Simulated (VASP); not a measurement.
Calculation: PW91 GGA, VASP's PBE PAW potentials (set 64) (plane waves; VASP 6.6.1).

VASP input:

**KPOINTS**
```
Automatic mesh
0
Gamma
6 6 6
0 0 0
```

**INCAR**
```
LEFG  =  .TRUE.
LREAL  =  .FALSE.   ! projection in real space or not
LASPH  =  .TRUE.   ! aspherical one-centre terms
LCHARG  =  .TRUE.
ISMEAR  =  -5
NELM  =  100   ! most electronic steps
PREC  =  Accurate
LWAVE  =  .FALSE.
GGA  =  91
EDIFF  =  1E-7   ! SCF stop (eV)
SYSTEM  =  K2S
ENCUT  =  520
ISIF  =  2   ! forces and stress, cell fixed
LORBIT  =  11
ALGO  =  Normal
NEDOS  =  601
```

### POSCAR
```
K2S
1.0
  0.0000000000   3.7248660993   3.7248660993
  3.7248660993   0.0000000000   3.7248660993
  3.7248660993   3.7248660993   0.0000000000
K S
2 1
Direct
  0.2500000000   0.2500000000   0.2500000000
  0.7500000000   0.7500000000   0.7500000000
  0.0000000000   1.0000000000   0.0000000000
```

POTCAR, in this order: K_sv S (PBE.64 set). Program: vasp_std.

Output of the run:

**OSZICAR**
```
       N       E                     dE             d eps       ncg     rms          rms(c)
DAV:   1     0.154997944219E+03    0.15500E+03   -0.11021E+04   512   0.128E+03
DAV:   2     0.166616541518E+01   -0.15333E+03   -0.15158E+03   568   0.337E+02
DAV:   3    -0.106936661345E+02   -0.12360E+02   -0.12341E+02   968   0.771E+01
DAV:   4    -0.109752069478E+02   -0.28154E+00   -0.28140E+00   728   0.108E+01
DAV:   5    -0.109914443853E+02   -0.16237E-01   -0.16237E-01   848   0.148E+00    0.526E+00
DAV:   6    -0.958685206027E+01    0.14046E+01   -0.43221E+00   616   0.875E+00    0.463E+00
DAV:   7    -0.950532391125E+01    0.81528E-01   -0.11049E+00   640   0.386E+00    0.369E+00
DAV:   8    -0.952082072510E+01   -0.15497E-01   -0.23846E-01   568   0.211E+00    0.547E-01
DAV:   9    -0.951476068713E+01    0.60600E-02   -0.68649E-02   656   0.902E-01    0.506E-01
DAV:  10    -0.951982851628E+01   -0.50678E-02   -0.73315E-03   528   0.404E-01    0.114E-01
DAV:  11    -0.952022766182E+01   -0.39915E-03   -0.22890E-03   680   0.175E-01    0.437E-02
DAV:  12    -0.952051473232E+01   -0.28707E-03   -0.10835E-03   528   0.126E-01    0.629E-02
DAV:  13    -0.952050599830E+01    0.87340E-05   -0.73278E-05   800   0.297E-02    0.217E-02
DAV:  14    -0.952050485913E+01    0.11392E-05   -0.13490E-05   560   0.120E-02    0.238E-03
DAV:  15    -0.952050498122E+01   -0.12209E-06   -0.36894E-07   616   0.353E-03    0.255E-03
DAV:  16    -0.952050514310E+01   -0.16187E-06   -0.23801E-07   432   0.238E-03    0.829E-04
DAV:  17    -0.952050516149E+01   -0.18397E-07   -0.23006E-08   504   0.783E-04
   1 F= -.95205052E+01 E0= -.95205052E+01  d E =0.000000E+00
```

File OUTCAR:
```
------------------------ aborting loop because EDIFF is reached ----------------------------------------
  FORCE on cell =-STRESS in cart. coord.  units (eV):
  Direction    XX          YY          ZZ          XY          YZ          ZX
  --------------------------------------------------------------------------------------
  Total        0.0403785      0.0403785      0.0403785     -0.0000000     -0.0000000      0.0000000
  in kB        0.6258909      0.6258909      0.6258909     -0.0000000     -0.0000000      0.0000000
  external PRESSURE =       0.6258909 kB  Pullay stress =       0.0000000 kB
  volume of cell :      103.36
      direct lattice vectors                 reciprocal lattice vectors
     0.000000000  3.724866099  3.724866099    -0.134233013  0.134233013  0.134233013
     3.724866099  0.000000000  3.724866099     0.134233013 -0.134233013  0.134233013
     3.724866099  3.724866099  0.000000000     0.134233013  0.134233013 -0.134233013
  FREE ENERGIE OF THE ION-ELECTRON SYSTEM (eV)
  ---------------------------------------------------
  free  energy   TOTEN  =        -9.5205051615 eV

  energy  without entropy=       -9.5205051615  energy(sigma->0) =       -9.52050516

 total charge

# of ion       s       p       d       tot
------------------------------------------
    1        1.965   5.569   0.034   7.568
    2        1.965   5.569   0.034   7.568
    3        1.316   2.394   0.000   3.710
--------------------------------------------------
tot          5.246  13.532   0.068  18.845

 Electric field gradients after diagonalization (V/A^2)
 (convention: |V_zz| > |V_xx| > |V_yy|)
----------------------------------------------------------------------
 ion       V_xx      V_yy      V_zz     asymmetry (V_yy - V_xx)/ V_zz
----------------------------------------------------------------------
   1      -0.000    -0.000     0.001       0.000
   2      -0.000    -0.000     0.001       0.000
   3       0.001     0.001    -0.001       0.000
```
(Selected blocks of OUTCAR.)

The compound is K2S in the antifluorite structure. It was relaxed first.
